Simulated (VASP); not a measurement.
# Pd in VASP: single point with r2SCAN

Aim: the single point of Pd with r2SCAN.

Program: VASP 6.6.1. These are calculated values, not measurements. Logs are shortened: lines on timing, memory, paths and dates and some standing lists are left out, and cuts for length are marked.

## 1. The structure

The cell holds a slab with vacuum, 4 atoms: a = 2.751 Å, b = 2.751 Å, c = 24.738 Å, α = 90.00°, β = 90.00°, γ = 60.00°.

The cell was built by a generator and needn't be a form met in nature.

## 2. Single point, r2SCAN

Input file POSCAR:

```
Pd
1.0
    2.7506453788      0.0000000000      0.0000000000
    1.3753226894      2.3821287749      0.0000000000
    0.0000000000      0.0000000000     24.7376776414
Pd
4
Direct
    0.0000000000      0.0000000000      0.3638174986
    0.3333333333      0.3333333333      0.4546058329
    0.6666666667      0.6666666667      0.5456276543
    0.0000000000      0.0000000000      0.6373746293
```

Input file INCAR.step1:

```
SYSTEM = Pd
PREC = Accurate
ENCUT = 520
ISMEAR = -1
SIGMA = 0.1
LREAL = .False.
LASPH = .True.
NELM = 80
LDIPOL = .True.
IDIPOL = 3
DIPOL = 0.5 0.5 0.500
NBANDS = 28
GGA = PE
ALGO = Normal
EDIFF = 1E-4
LWAVE = .True.
LCHARG = .False.
```

Input file INCAR.step2:

```
SYSTEM = Pd
PREC = Accurate
ENCUT = 520
EDIFF = 1E-6
ISMEAR = -1
SIGMA = 0.1
LREAL = .False.
LASPH = .True.
NELM = 80
ALGO = Normal
ISIF = 2
LWAVE = .False.
LCHARG = .False.
LDIPOL = .True.
IDIPOL = 3
DIPOL = 0.5 0.5 0.500
METAGGA = R2SCAN
LMIXTAU = .True.
NBANDS = 28
ISTART = 1
```

Input file KPOINTS:

```
Automatic mesh
0
Gamma
  12 12 1
  0 0 0
```

Potentials or basis: VASP PAW PBE potentials, release 64 (Pd).

The run is started by

```
cat potpaw_PBE.64/Pd/POTCAR > POTCAR
cp INCAR.step1 INCAR
mpirun -np 1 vasp_std > vasp.out
cp INCAR.step2 INCAR
mpirun -np 1 vasp_std > vasp.out
```

OUTCAR:

```text
SYSTEM = Pd
   PREC = Accurate
   ENCUT = 520
   EDIFF = 1E-6
   ISMEAR = -1
   LREAL = .False.
   LASPH = .True.
   NELM = 80
   ISIF = 2
   METAGGA = R2SCAN
   ISTART = 1

 ion  position               nearest neighbor table
   1  0.000  0.000  0.364-   2 2.75   2 2.75   2 2.75
   2  0.333  0.333  0.455-   1 2.75   1 2.75   1 2.75   3 2.76   3 2.76   3 2.76
   3  0.667  0.667  0.546-   2 2.76   2 2.76   2 2.76   4 2.77   4 2.77   4 2.77
   4  0.000  0.000  0.637-   3 2.77   3 2.77   3 2.77

  LATTYP: Found a hexagonal cell.
 ALAT       =     2.7506453788
 C/A-ratio  =     8.9934085403

  Lattice vectors:

 A1 = (  -1.3753226894,  -2.3821287749,   0.0000000000)
 A2 = (   2.7506453788,   0.0000000000,   0.0000000000)
 A3 = (   0.0000000000,   0.0000000000,  24.7376776414)

Analysis of symmetry for initial positions (statically):
=====================================================================
 Subroutine PRICEL returns:
 Original cell was already a primitive cell.

 Routine SETGRP: Setting up the symmetry group for a
 hexagonal supercell.

 Subroutine GETGRP returns: Found  6 space group operations
 (whereof  6 operations were pure point group operations)
 out of a pool of 24 trial point group operations.

The static configuration has the point symmetry C_3v.

Analysis of symmetry for dynamics (positions and initial velocities):
=====================================================================
 Subroutine PRICEL returns:
 Original cell was already a primitive cell.

 Routine SETGRP: Setting up the symmetry group for a
 hexagonal supercell.

 Subroutine GETGRP returns: Found  6 space group operations
 (whereof  6 operations were pure point group operations)
 out of a pool of 24 trial point group operations.

The dynamic configuration has the point symmetry C_3v.

 Subroutine INISYM returns: Found  6 space group operations
 (whereof  6 operations are pure point group operations),
 and found     1 'primitive' translations

----------------------------------------------------------------------------------------

                                     Primitive cell

  volume of cell :     162.0909

  direct lattice vectors                    reciprocal lattice vectors
     2.750645379  0.000000000  0.000000000     0.363551044 -0.209896293  0.000000000
     1.375322689  2.382128775  0.000000000     0.000000000  0.419792587  0.000000000
     0.000000000  0.000000000 24.737677641     0.000000000  0.000000000  0.040424167

  length of vectors
     2.750645379  2.750645379 24.737677641     0.419792587  0.419792587  0.040424167

[... 86 lines left out ...]
   POTIM  = 0.5000    time-step for ionic-motion
   TEBEG  =    0.0;   TEEND  =   0.0 temperature during run
   PSTRESS=    0.0 pullay stress
   NELECT =      40.0000    total number of electrons
   NUPDOWN=      -1.0000    fix difference up-down
   EMIN   =  10.00;   EMAX   =-10.00  energy-range for DOS
   EFERMI =   0.00;   METHOD = LEGACY
   ISMEAR =    -1;   SIGMA  =   0.10  broadening in eV -4-tet -1-fermi 0-gaus
   EFERMI_NEDOS =   21; number of points for ismear=-14 and -15
   IALGO  =     38    algorithm
   IMIX   =      4    mixing-type and parameters
     AMIX     =   0.40;   BMIX     =  1.00
     AMIX_MAG =   1.60;   BMIX_MAG =  1.00
  volume/ion in A,a.u.               =      40.52       273.46
  Fermi-wavevector in a.u.,A,eV,Ry     =   1.026854  1.940472 14.346371  1.054429
  Thomas-Fermi vector in A             =   2.160768
   LORBIT       =      0    0 simple, 1 ext, 2 COOP (PROOUT), +10 PAW based schemes
   METAGGA = R2SCAN    functional components
   LHFCALC =     F    Hartree Fock is set to
   AEXX    =    0.0000 exact exchange contribution
   IVDW    =     0    specifies the selected vdW correction
   LEPSILON=     F    determine dielectric tensor
   LRPA    =     F    only Hartree local field effects (RPA)
 non-spin polarized calculation
  energy-cutoff  :      520.00
  volume of cell :      162.09
 maximum number of plane-waves:      4391
   NGX = 11   NGY = 11   NGZ = 91

 dipolmoment           0.000000      0.000000     -0.000236 electrons x Angstroem

 number of electron      39.9999993 magnetization

 dipolmoment           0.000000      0.000000      0.000986 electrons x Angstroem

 Free energy of the ion-electron system (eV)
  ---------------------------------------------------
  ext. energy  EPLUGINS =         0.00000000
  ---------------------------------------------------
  free energy    TOTEN  =       -90.67066654 eV

  energy without entropy =      -90.40287975  energy(sigma->0) =      -90.53677314

 E-fermi :   0.1617     XC(G=0):  -5.7768

 val. band max:        0.1524291199   @ k =   0.4167   0.0000   0.0000
 cond. band min:       0.1646769058   @ k =   0.5000   0.0000   0.0000
 fundamental gap:      0.0122477858
 Fermi energy:         0.1616820346

 k-point     1 :       0.0000    0.0000    0.0000
  band No.  band energies     occupation
      1      -6.5135      2.00000
      2      -5.4419      2.00000
      3      -5.0244      2.00000
      4      -4.8257      2.00000
      5      -2.7775      2.00000
      6      -2.6973      2.00000
[... 578 lines left out ...]
     27       9.5607      0.00000
     28       9.5723      0.00000

------------------------ aborting loop because EDIFF is reached ----------------------------------------

 vacuum level on the upper side and lower side of the slab       (xc-potential included)        -0.093        -0.019

  FORCE on cell =-STRESS in cart. coord.  units (eV):
  Direction    XX          YY          ZZ          XY          YZ          ZX
  --------------------------------------------------------------------------------------
  -------------------------------------------------------------------------------------
  Total       -1.2545747     -1.2545747      0.4257954      0.0000000      0.0000000     -0.0000000
  in kB      -12.4007611    -12.4007611      4.2087466      0.0000000      0.0000000     -0.0000000
  external PRESSURE =      -6.8642585 kB  Pullay stress =       0.0000000 kB

 VOLUME and BASIS-vectors are now :
 -----------------------------------------------------------------------------
  energy-cutoff  :      520.00
  volume of cell :      162.09
      direct lattice vectors                 reciprocal lattice vectors
     2.750645379  0.000000000  0.000000000     0.363551044 -0.209896293  0.000000000
     1.375322689  2.382128775  0.000000000     0.000000000  0.419792587  0.000000000
     0.000000000  0.000000000 24.737677641     0.000000000  0.000000000  0.040424167

 POSITION                                       TOTAL-FORCE (eV/Angst)
 -----------------------------------------------------------------------------------
      0.00000      0.00000      9.00000         0.000000     -0.000000     -0.150180
      1.37532      0.79404     11.24589         0.000000      0.000000      0.119744
      2.75065      1.58809     13.49756        -0.000000      0.000000      0.006260
      0.00000      0.00000     15.76717        -0.000000     -0.000000      0.024176
 -----------------------------------------------------------------------------------
    total drift:                                0.000000      0.000000      0.001827

  FREE ENERGIE OF THE ION-ELECTRON SYSTEM (eV)
  ---------------------------------------------------
  free  energy   TOTEN  =       -90.6706665372 eV

  energy  without entropy=      -90.4028797504  energy(sigma->0) =      -90.53677314

 vacuum level on the upper side and lower side of the slab         5.362         5.365
```

Wall time 8 min (1 thread of Intel Xeon Platinum 8488C (Sapphire Rapids), shared host); peak memory 0.32 GiB.

Results:

```
Free energy            : -90.6707 eV
Largest force          : 0.150 eV/Å
Band gap on the k mesh : none (metal or under the smearing width)
```

Forces on the atoms (eV/Å):
```
Pd   0.000  0.000 -0.150
Pd   0.000  0.000  0.120
Pd   0.000  0.000  0.006
Pd   0.000  0.000  0.024
```

Levels at points of the mesh, in eV from the Fermi level:
| k point | band 16 | band 17 | band 18 | band 19 | band 20 | band 21 | band 22 | band 23 | band 24 | band 25 |
| --- | --- | --- | --- | --- | --- | --- | --- | --- | --- | --- |
| (0.00, 0.00, 0.00) | -1.28 | -1.28 | -1.01 | -1.01 | -0.46 | -0.46 | -0.11 | -0.11 | 0.55 | 1.60 |
| (0.50, 0.00, 0.00) | -0.10 | 0.00 | 0.13 | 0.33 | 0.36 | 2.15 | 3.42 | 4.02 | 4.10 | 7.67 |

Caveat: the PAW data sets were made with another functional, which shifts forces and pressure a little.
